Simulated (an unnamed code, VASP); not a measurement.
## HfS2: VASP beside the unnamed code

Wanted: the spread between two codes on one cell, functional and k mesh. The structure shown is the end of the unnamed-code relaxation below.

Program: the unnamed code. Level of theory: plane waves, with VASP 6.6.1 beside it; PBE with D3(BJ). Results are calculated unless marked as measured.

## Step 1: The starting structure

Symmetry: P-3m1, No. 164, trigonal system. Conventional cell: a = 3.608 Å, b = 3.608 Å, c = 5.709 Å, α = 90.00°, β = 90.00°, γ = 120.00°. Hf has 6 S at 2.54 Å nearest. Nearest to S lie 3 Hf at 2.54 Å. Farther neighbours and most contacts between anions are not listed.

## Step 2: unnamed code: relaxation, PBE with D3(BJ)

The unnamed code runs on its PAW soft_1 files.

This run makes the geometry at which the two programs are then compared.

input.yaml reads:

```yaml
crystal:
  lattice:
    - [3.6154490825, 0.0, 0.0]
    - [-1.8077245412, 3.1310707515, 0.0]
    - [0.0, 0.0, 5.70906072]
  atoms:
    - { symbol: Hf, position: [0.0, 0.0, 0.0] }
    - { symbol: S, position: [0.6666667, 0.3333333, 0.7475164] }
    - { symbol: S, position: [0.3333333, 0.6666667, 0.2524836] }
kpoints:
  mp_grid: { grid: [9, 9, 5] }
scf:
  occupations: { method: fermi_dirac, width: 0.02 }
hamiltonian:
  xc: pbe
  pseudopotentials: { kind: paw, paw: { folder: soft_1 } }
  dispersion: d3bj
basis:
  ecutwfc: 600
output:
  forces: true
  stress: true
relax:
  f_tol: 0.005
  max_steps: 70
  cell: { stress_tol: 0.02, p_target: 0, fix: [c, alpha, beta, gamma] }
```

Command:

```bash
$ dft run input.yaml --threads 4 --pin off --max-ram 10240MiB --backend cpu --events-out ev --progress --plain --runs-dir out
```

Numbers of over 12 decimals in the logs are rounded to 6 here.

Output:

```text
Warning: crystal.symmetry: narrowed to the stabiliser of the fixed cell quantities (relax.cell.fix) — unitary ops 12 → 4. The narrowing is safe, since a smaller group never makes results wrong: the run goes on under it, on as many k-points as the starting group would need, or more. Excluded: 8 operations that would move a fixed cell quantity at a test strain (relax.cell.fix fixes c, alpha, beta, gamma). The cell can leave their symmetry as it relaxes.
Engine: dft, x86_64-unknown-linux-gnu
Pseudopotentials: kind: paw
Pseudopotential: Hf, paw, valence charge 26, recommended cutoff 420 eV (normal), soft_1/Hf.paw
Pseudopotential: S, paw, valence charge 6, recommended cutoff 420 eV (normal), soft_1/S.paw
Functional definition: PBE
  parameter kappa = 0.804
  parameter beta = 0.066725
  exchange = pbe_x(kappa = kappa, mu = beta*pi^2/3)
  correlation = pbe_c(beta = beta)
Crystal: 3 atoms, lattice volume = 64.628 Å³
Basis set: ecut = 600 eV, 2177 PW (Γ), exchange–correlation on 60×60×96 points (8 copies of the dense FFT grid, shifted against one another)
Bands: 23, of which v1, the nominal top of the filled ones, is band 19 counted from 1 (18 counted from 0)
Symmetry: 4 space group operations
k-points: 115 of 405
Non-local potential: Hf, projectors of the file, l = 0: 3, l = 1: 2, l = 2: 2, l = 3: 3
Non-local potential: S, projectors of the file, l = 0: 2, l = 1: 2, l = 2: 1
PAW form: soft (Blöchl's): semilocal exchange-correlation on the pseudo side does not see the compensation charge
PAW one-centre angular grid: Hf, 590 points (default); XC on 64 Gauss nodes
PAW one-centre angular grid: S, 110 points (default); XC on 64 Gauss nodes
Initial density: superposition of atomic densities (chi_scale 0.1, normalization cell, long waves kept (reshape's long-wave potential 0.06 eV rms))
Initial wavefunctions: pseudopotential atomic-orbital guess
Functional: x = pbe(κ = 0.804, μ = 0.219515), c = pbe(β = 0.066725)
SCF iter   1: F=—  HF=-17533.531889 eV  |F-HF|=—  |Δ(HF+E_count)|=         —  Δρ=6.11e-2  dr2=6.96e0  ethr=3.10e-3  ⟨swp⟩=6.1  Hψ=12564  notcnv=0
preconditioner: auto → Resta (q_TF=auto, 2.497 Å⁻¹)  ε∞=5.2  [insulator: Δε(μ)=0.347 eV  Ē_g=12.399 eV  σ=0.020 eV  W_gap=1.00  n_scr=22 (ndim 8)  ℏωp=25.3 eV  f_vac=0.014  D(μ)=0.00/eV (n_scr^D=0)  ε∞_Penn≈5.2]
SCF iter   2: F=—  HF=-17532.199537 eV  |F-HF|=—  |Δ(HF+E_count)|=    1.33e0  Δρ=2.46e-2  dr2=6.46e-1  ethr=3.10e-3  ⟨swp⟩=3.0  Hψ=5976  notcnv=0
SCF iter   3: F=—  HF=-17532.031032 eV  |F-HF|=—  |Δ(HF+E_count)|=   1.69e-1  Δρ=1.20e-2  dr2=1.30e-1  ethr=1.70e-3  ⟨swp⟩=2.0  Hψ=4822  notcnv=0
SCF iter   4: F=—  HF=-17532.003464 eV  |F-HF|=—  |Δ(HF+E_count)|=   2.76e-2  Δρ=5.95e-3  dr2=2.31e-2  ethr=3.43e-4  ⟨swp⟩=2.9  Hψ=5419  notcnv=0
SCF iter   5: F=—  HF=-17532.004938 eV  |F-HF|=—  |Δ(HF+E_count)|=   1.47e-3  Δρ=2.01e-3  dr2=2.75e-3  ethr=6.09e-5  ⟨swp⟩=2.0  Hψ=4791  notcnv=0
SCF iter   6: F=—  HF=-17532.006363 eV  |F-HF|=—  |Δ(HF+E_count)|=   1.43e-3  Δρ=4.45e-4  dr2=1.62e-4  ethr=7.23e-6  ⟨swp⟩=2.0  Hψ=4830  notcnv=0
SCF iter   7: F=—  HF=-17532.006639 eV  |F-HF|=—  |Δ(HF+E_count)|=   2.75e-4  Δρ=1.27e-4  dr2=1.94e-5  ethr=4.25e-7  ⟨swp⟩=2.0  Hψ=4846  notcnv=0
SCF iter   8: F=—  HF=-17532.006675 eV  |F-HF|=—  |Δ(HF+E_count)|=   3.62e-5  Δρ=3.14e-5  dr2=6.84e-7  ethr=5.11e-8  ⟨swp⟩=2.0  Hψ=4371  notcnv=0
SCF iter   9: F=-17532.006676 eV  HF=-17532.006676 eV  |F-HF|=1.24e-7  |Δ(HF+E_count)|=   1.60e-6  Δρ=9.27e-6  dr2=7.71e-8  ethr=2.63e-10  ⟨swp⟩=6.0  Hψ=11723  notcnv=0
SCF 1 converged in 9 iterations: F = -17532.006676 eV  dr2 = 7.71e-8
  greatest PAW one-centre occupation: 0.999 electrons in one spin orbital (limit 2), on the Hf atom at site 0 (counted from 0), in its partial waves of l = 0
relax step   1: F+E_penalty+E_count = -17532.00667648 eV  Δ(F+E_penalty+E_count) = +0.000e0 eV  max|allowed force component| = 1.100e-1 eV/Å  Δτ_max = 0.0000 Å  P = +0.411 GPa  Ω = 64.628 Å³  fix = [c, alpha, beta, gamma]  reactions: c +1.083 GPa; alpha -0.000, beta +0.000, gamma -0.000 GPa/rad  (9 SCF iters, dr2 threshold 1.00e-7 eV, accepted)
[...]
relax step   2: F+E_penalty+E_count = -17532.00366229 eV  Δ(F+E_penalty+E_count) = +3.014e-3 eV  max|allowed force component| = 1.935e-1 eV/Å  Δτ_max = 0.0333 Å  P = -0.171 GPa  Ω = 63.783 Å³  energy of the carried Pulay correction = +1.686e-5 eV  fix = [c, alpha, beta, gamma]  (6 SCF iters, dr2 threshold 3.00e-7 eV, rejected (line search))
[...]
relax step   3: F+E_penalty+E_count = -17532.00790756 eV  Δ(F+E_penalty+E_count) = -1.231e-3 eV  max|allowed force component| = 1.875e-3 eV/Å  Δτ_max = 0.0115 Å  P = +0.157 GPa  Ω = 64.368 Å³  energy of the carried Pulay correction = +5.163e-6 eV  fix = [c, alpha, beta, gamma]  reactions: c +0.474 GPa; alpha +0.000, beta -0.000, gamma +0.000 GPa/rad  (11 SCF iters, accepted)
[...]
relax step   4: F+E_penalty+E_count = -17532.00790276 eV  Δ(F+E_penalty+E_count) = +4.808e-6 eV  max|allowed force component| = 1.879e-3 eV/Å  Δτ_max = 0.0000 Å  P = +0.157 GPa  Ω = 64.368 Å³  fix = [c, alpha, beta, gamma]  reactions: c +0.474 GPa; alpha +0.000, beta -0.000, gamma +0.000 GPa/rad  stress off target by 1.65e-3 GPa on what of the cell is left free  SCF on the basis re-selected at this cell (its energy is not comparable with the rows above)  (9 SCF iters)
basis re-selected at this cell: Δ(F+E_penalty+E_count) = +4.808e-6 eV, ΔP = -0.000 GPa vs the last step (what re-selecting the basis moved, of the pressure what is left beyond the Pulay correction that the steps carried, after the strain that the cell walked since its last selection, with what the two solves' SCF thresholds leave and, on support functions, any second-order correction that the steps lacked; it is no m [...]
SCF converged after 9 iterations
Free energy (F): -17532.007903 eV
Harris-Foulkes:  -17532.007903 eV  (|F-HF|=3.64e-12)
Internal energy: -17532.007903 eV  (E = F + TS)
E sigma→0 (E₀):  -17532.007903 eV
Fermi energy:    9.666755 eV
--- Per-component energies (eV) ---
  E_band       = -208.393556
  E_kinetic    = 617.190581
  E_local      = -9215.146136  (includes V_loc(G=0)·N_el)
  E_nonlocal   = 130.396086
  E_hartree    = 4379.450314
  E_xc         = -444.332689
  E_vxc        = -420.169742  (∫ρ·V_xc dr)
  E_paw        = -8915.155405  (= ΣΔE_a)
  E_vpaw       = -79.564957  (= ΣTr[D̂ρ^β])
  E_aug_tail   = 0.000023  (compensation charges beyond the density's cutoff)
  E_ewald      = -4083.377392
  E_disp       = -1.033284  (pairwise vdW)
  E_smearing   = -0.000000  (= −TS)
  E_closure    = -0.000000  (closes the sum)
  Σ components = -17532.007903   (vs F -17532.007903, Δ=0.00e0)
--- Forces (eV/Å), atoms counted from 1 ---
  atom   1  Hf     0.00000000     0.00000000     0.00000000
  atom   2  S     -0.00000003     0.00000002    -0.00187891
  atom   3  S      0.00000003    -0.00000002     0.00187891
  max |Σ_I F_I| component: 0.00e0 eV/Å
--- Stress (GPa, compression-positive) ---
       -0.001650      -0.000000       0.000000
       -0.000000      -0.001650      -0.000000
        0.000000      -0.000000       0.473992
  P = ⅓ Tr σ = 0.1569 GPa (1.569 kbar)
--- Relaxed structure (3 steps of the walk, 2 accepted, 1 SCFs on fresh bases) ---
  F+E_penalty+E_count = -17532.00790276 eV   max|allowed force component| = 1.879e-3 eV/Å   (the final SCF, on the basis selected at the relaxed cell)
  cell:  # Å, volume = 64.3681 Å³
    - [3.608176, -2.8809345522841554e-11, 0]
    - [-1.804088, 3.124772, 0]
    - [0, 0, 5.70906072]
  atoms:
    - { symbol: Hf, position: [0, 0, 0] }
    - { symbol: S, position: [0.666667, 0.333333, 0.745510] }
    - { symbol: S, position: [0.333333, 0.666667, 0.254490] }
```

Together with a second run for the bands (not shown), it took 14 s on 4 threads of Intel Xeon Platinum 8488C (Sapphire Rapids), shared host.

The column dr2 measures how far the density is from self-consistency, as an energy; F and HF (Harris–Foulkes) agree once it is small.

## Step 3: VASP: single point, PBE with D3(BJ), pair 1

The same cell, functional, mesh and smearing now go to VASP, with its own data sets.

Lines of VASP's logs that name or quote its potential files are left out.

INCAR reads:

```
SYSTEM = HfS2
PREC = Accurate
ENCUT = 500
EDIFF = 1E-06
NELM = 120
ISMEAR = -1
SIGMA = 0.02
LREAL = .FALSE.
ALGO = Normal
GGA = PE
IVDW = 12
NBANDS = 17
LASPH = .TRUE.
LORBIT = 11
LWAVE = .FALSE.
LCHARG = .FALSE.
ISIF = 2
GGA_COMPAT = .FALSE.
EFERMI = MIDGAP
KPAR = 2
```

POSCAR reads:

```
HfS2
1.0
    3.6081760881      0.0000000000      0.0000000000
   -1.8040880440      3.1247721536      0.0000000000
    0.0000000000      0.0000000000      5.7090607200
Hf S
1 2
Direct
    0.0000000000      0.0000000000      0.0000000000
    0.6666666673      0.3333333327      0.7455099981
    0.3333333327      0.6666666673      0.2544900019
```

KPOINTS reads:

```
Automatic mesh
0
Gamma
9 9 5
0 0 0
```

The projector-augmented-wave data sets are Hf_pv and S (PBE family, release 64).

Command:

```bash
$ mpirun -np 2 vasp_std
```

Output:

```text
[banner, memory and clock lines left out]
running    2 mpi-ranks, on    1 nodes
 distrk:  each k-point on    1 cores,    2 groups
 distr:  one band on    1 cores,    1 groups

 POSCAR found type information on POSCAR HfS
 POSCAR found :  2 types and       3 ions
 LDA part: xc-table for (Slater+PW92), standard interpolation
 POSCAR, INCAR and KPOINTS ok, starting setup
 FFT: planning ... GRIDC
 FFT: planning ... GRID_SOFT
 FFT: planning ... GRID
 WAVECAR not read
 entering main loop
       N       E                     dE             d eps       ncg     rms          rms(c)
DAV:   1     0.891493280057E+02    0.89149E+02   -0.10755E+04  1700   0.112E+03
DAV:   2    -0.194654926251E+02   -0.10861E+03   -0.10594E+03  2231   0.239E+02
DAV:   3    -0.245598504356E+02   -0.50944E+01   -0.50780E+01  2308   0.455E+01
DAV:   4    -0.246188276734E+02   -0.58977E-01   -0.58948E-01  2338   0.568E+00
DAV:   5    -0.246199637154E+02   -0.11360E-02   -0.11358E-02  2391   0.733E-01    0.500E+01
DAV:   6    -0.229490115987E+02    0.16710E+01   -0.46834E+00  1955   0.105E+01    0.371E+01
DAV:   7    -0.229085720191E+02    0.40440E-01   -0.16320E+00  2318   0.743E+00    0.346E+00
DAV:   8    -0.228558326534E+02    0.52739E-01   -0.23973E-01  2078   0.285E+00    0.180E+00
DAV:   9    -0.228522044597E+02    0.36282E-02   -0.27896E-02  2209   0.989E-01    0.667E-01
DAV:  10    -0.228523475596E+02   -0.14310E-03   -0.30637E-03  2098   0.300E-01    0.349E-01
DAV:  11    -0.228524093983E+02   -0.61839E-04   -0.15642E-04  2345   0.850E-02    0.209E-01
DAV:  12    -0.228523998703E+02    0.95280E-05   -0.41304E-05  2102   0.345E-02    0.281E-02
DAV:  13    -0.228524014312E+02   -0.15609E-05   -0.50377E-06  2270   0.133E-02    0.397E-03
DAV:  14    -0.228524015873E+02   -0.15608E-06   -0.42729E-07  1390   0.406E-03
   1 F= -.23885412E+02 E0= -.23885412E+02  d E =-.980592E-11
```

OUTCAR, selected parts (step 3):

```text
ion  position               nearest neighbor table
   1  0.000  0.000  0.000-   2 2.54   3 2.54   3 2.54   2 2.54   2 2.54   3 2.54
   2  0.667  0.333  0.746-   1 2.54   1 2.54   1 2.54
   3  0.333  0.667  0.254-   1 2.54   1 2.54   1 2.54

  LATTYP: Found a hexagonal cell.
 ALAT       =     3.6081760881
 C/A-ratio  =     1.5822566806

 Subroutine GETGRP returns: Found 12 space group operations
 (whereof 12 operations were pure point group operations)

The static configuration has the point symmetry D_3d.

 Found     50 irreducible k-points:

   k-points           NKPTS =     50   k-points in BZ     NKDIM =     50   number of bands    NBANDS=     17

   dimension x,y,z NGX =    28 NGY =   28 NGZ =   42
   dimension x,y,z NGXF=    56 NGYF=   56 NGZF=   84

   ENCUT  =  500.0 eV  36.75 Ry    6.06 a.u.   6.58  6.58 10.41*2*pi/ulx,y,z

   NELECT =      22.0000    total number of electrons

 k-points in reciprocal lattice and weights: Automatic mesh
   0.00000000  0.00000000  0.00000000       0.002
   0.11111111 -0.00000000  0.00000000       0.015
   0.22222222  0.00000000  0.00000000       0.015
   0.33333333 -0.00000000  0.00000000       0.015
   0.44444444  0.00000000  0.00000000       0.015
   0.11111111  0.11111111  0.00000000       0.015
   0.22222222  0.11111111  0.00000000       0.030
   0.33333333  0.11111111  0.00000000       0.030
   0.44444444  0.11111111  0.00000000       0.015
[...]
-0.22222222 -0.44444444  0.40000000       0.030
   0.33333333  0.33333333  0.40000000       0.010

 average (electrostatic) potential at core
       1 -38.8169       2 -86.8401       3 -86.8401

 E-fermi :   4.2975

 k-point     1 :       0.0000    0.0000    0.0000
  band No.  band energies     occupation
    ...
      7       0.9145      2.00000
      8       0.9145      2.00000
      9       3.6320      2.00000
     10       3.6320      2.00000
     11       3.8708      2.00000
     12       5.6824      0.00000
     13       5.6824      0.00000
     14       6.2448      0.00000
     15       8.9740      0.00000
     16       8.9740      0.00000
    ...

 k-point     2 :       0.1111   -0.0000    0.0000
  band No.  band energies     occupation
    ...
      7       0.7640      2.00000
      8       0.9892      2.00000
      9       2.7533      2.00000
     10       3.2871      2.00000
     11       3.8119      2.00000
     12       5.6690      0.00000
     13       6.0843      0.00000
     14       6.4673      0.00000
     15       8.6695      0.00000
     16       8.9831      0.00000
    ...

 k-point     3 :       0.2222    0.0000    0.0000
  band No.  band energies     occupation
    ...
      7       0.5175      2.00000
      8       1.1519      2.00000
      9       1.2825      2.00000
     10       2.7434      2.00000
     11       3.3598      2.00000
     12       5.3535      0.00000
     13       6.7466      0.00000
     14       6.9803      0.00000
     15       9.0865      0.00000
     16       9.2169      0.00000
    ...

 Edisp (eV)   -1.03301

  Total      -0.25408    -0.25408    -0.01935    -0.00000     0.00000    -0.00000
  in kB      -6.32427    -6.32427    -0.48152    -0.00000     0.00000    -0.00000
  external pressure =       -4.38 kB  Pullay stress =        0.00 kB

  energy-cutoff  :      500.00
  volume of cell :       64.37
      direct lattice vectors                 reciprocal lattice vectors
     3.608176088  0.000000000  0.000000000     0.277148336  0.160011667  0.000000000
    -1.804088044  3.124772154  0.000000000     0.000000000  0.320023333  0.000000000
     0.000000000  0.000000000  5.709060720     0.000000000  0.000000000  0.175160162

 POSITION                                       TOTAL-FORCE (eV/Angst)
 -----------------------------------------------------------------------------------
      0.00000      0.00000      0.00000         0.000000      0.000000      0.000000
      1.80409      1.04159      4.25616        -0.000000     -0.000000      0.064413
     -0.00000      2.08318      1.45290         0.000000      0.000000     -0.064413
 -----------------------------------------------------------------------------------
    total drift:                               -0.000000     -0.000000     -0.000000

  FREE ENERGIE OF THE ION-ELECTRON SYSTEM (eV)
  ---------------------------------------------------
  free  energy   TOTEN  =       -23.8854119530 eV

  energy  without entropy=      -23.8854119530  energy(sigma->0) =      -23.88541195

 total charge
# of ion       s       p       d       tot
------------------------------------------
    1        0.312   6.533   1.450   8.294
    2        1.343   2.430   0.000   3.773
    3        1.343   2.430   0.000   3.773
--------------------------------------------------
tot          2.998  11.393   1.450  15.840

[... 3 further parts left out ...]
```

The run ends at a pressure of -0.44 GPa, with forces up to 0.064 eV/Å.

## Step 4: Side by side

Known differences besides the potentials themselves: the data sets hold 38 valence electrons in the unnamed code (on its PAW soft_1 files) and 22 in VASP; the cutoff is 600 eV in the unnamed code and 500 eV in VASP; the unnamed code's pressure holds a Pulay correction, VASP's none. Total energies have different zeros and are not compared.

Both answers:

| quantity | unnamed code | VASP | difference |
| --- | --- | --- | --- |
| pressure (GPa) | 0.16 | -0.44 | +0.59 |
| gap on the k mesh (eV) | 0.828 | 0.853 | -0.025 |

Forces (eV/Å; atoms numbered as in POSCAR):

| atom | unnamed code x, y, z | VASP x, y, z |
| --- | --- | --- |
| Hf1 | 0.000, 0.000, 0.000 | 0.000, 0.000, 0.000 |
| S2 | 0.000, 0.000, -0.002 | 0.000, 0.000, 0.064 |
| S3 | 0.000, 0.000, 0.002 | 0.000, 0.000, -0.064 |

The forces differ by 31 meV/Å r.m.s., where the r.m.s. force is 0.001 eV/Å in the unnamed code and 0.030 eV/Å in VASP: the atoms lie near their places of rest in the unnamed code, so a percentage would say little (all taken over all components). A gap on the mesh is an upper bound, since the band edges may lie between its points; neither run holds spin-orbit coupling, which can move the band edges of a compound of Hf.

## Step 5: Other set-ups

Further runs change the set-up of one program: the unnamed code's method, potentials or start, or VASP's data sets, cutoff or form of LDA. The table gives the unnamed code less VASP for each quantity, since a change that brings one quantity closer may part another.

| run | r.m.s. force difference (meV/Å) | pressure (GPa) | gap on the k mesh (eV) |
| --- | --- | --- | --- |
| as above | 31 | 0.59 | -0.025 |
| VASP with the data sets Hf_sv and S and a cutoff of 600 eV | 24 | 0.45 | -0.027 |

## Step 6: unnamed code: relaxation, PBE with D3(BJ)

This run makes the geometry at which the two programs are then compared. The cell compared in this pair holds 65.55 Å³, against 64.37 Å³ for the pair before.

The structure compared here is the end of the unnamed-code relaxation.

Changes to input.yaml since step 2:

```diff
@@ -2,5 +2,5 @@
   lattice:
-    - [3.6154490825, 0.0, 0.0]
-    - [-1.8077245412, 3.1310707515, 0.0]
-    - [0.0, 0.0, 5.70906072]
+    - [3.5974169175, 0.0, 0.0]
+    - [-1.7987084587, 3.1154544386, 0.0]
+    - [0.0, 0.0, 5.82439528]
   atoms:
```

Command:

```bash
$ dft run input.yaml --threads 4 --pin off --max-ram 10240MiB --backend cpu --events-out ev --progress --plain --runs-dir out
```

Output:

```text
[...]
Crystal: 3 atoms, lattice volume = 65.277 Å³
Basis set: ecut = 600 eV, 2189 PW (Γ), exchange–correlation on 60×60×96 points (8 copies of the dense FFT grid, shifted against one another)
Bands: 23, of which v1, the nominal top of the filled ones, is band 19 counted from 1 (18 counted from 0)
Symmetry: 4 space group operations
k-points: 115 of 405
[...]
0.000000      -0.000000      -0.383924
  P = ⅓ Tr σ = -0.1388 GPa (-1.388 kbar)
--- Relaxed structure (3 steps of the walk, 2 accepted, 1 SCFs on fresh bases) ---
[...]
cell:  # Å, volume = 65.5521 Å³
    - [3.604977, -2.892823767487067e-11, 0]
    - [-1.802488, 3.122001, 0]
    - [0, 0, 5.82439528]
  atoms:
    - { symbol: Hf, position: [0, 0, 0] }
    - { symbol: S, position: [0.666667, 0.333333, 0.749591] }
    - { symbol: S, position: [0.333333, 0.666667, 0.250409] }
[key lines of the parts left out:]
SCF converged after 8 iterations
Free energy (F): -17532.008034 eV
Fermi energy:    9.322693 eV
```

Together with a second run for the bands (not shown), it took 14 s on 4 threads of Intel Xeon Platinum 8488C (Sapphire Rapids), shared host.

(Part 1 of 2 ends here.)

[Lines on the potential files, build, host, timing and source positions are cut from VASP's logs without a mark.]

[Logs are printed without paths, hosts, clocks, repeated set-up lines and the standing remarks that a program may print on its own settings, such as how far it seeks lower states.]

[Hosts, paths, dates, database ids (printed as entryN), source tags and the programs' standing remarks are cut or masked in the printed files.]

[VASP runs that did not converge can be left out without a line of their own.]
